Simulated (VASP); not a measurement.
**TcN (space group F-43m): computed properties**

All values below come from PBEsol GGA, VASP's PBE PAW potentials (set 64) (plane waves; VASP).

```yaml
space_group: F-43m (216)
cell: a = b = c = 4.5229 Å, α = β = γ = 90.00°
volume_per_atom: 11.57 Å³/atom
band gap (over mesh and band path): none (metal, semimetal or under 0.01 eV)
density: 8.03 g/cm³
optical Γ-point spectrum: 292 (×3) cm⁻¹
C11: 282 GPa
C12: 299 GPa
C44: -347 GPa
```

Space group F-43m (No. 216); a = b = c = 4.5229 Å, α = β = γ = 90.00°

```
atom  site  symmetry       x       y       z
----  ----  --------  ------  ------  ------
Tc      4a      -43m  0.0000  0.0000  0.0000
N       4c      -43m  0.2500  0.2500  0.2500
```
(The calculation used a cell of 2 atoms; values per cell refer to that cell.)

Finite-difference elastic constants of metals are sensitive to mesh and smearing; shear constants can be off by tens of GPa. The negative C44 is far beyond that: at this level the cubic structure is mechanically unstable against shear, so it is a hypothetical phase and not a usable material. C44 includes the relaxation of the atoms within the strained cell; without it, C44 is 148 GPa. C11 also lies below C12, but by too little to be sure of.

The structure comes from a computed database's TcN entry (F-43m); how it stands against other phases isn't given here. It was relaxed first. Symmetry was kept, so distortions that lower it aren't found.
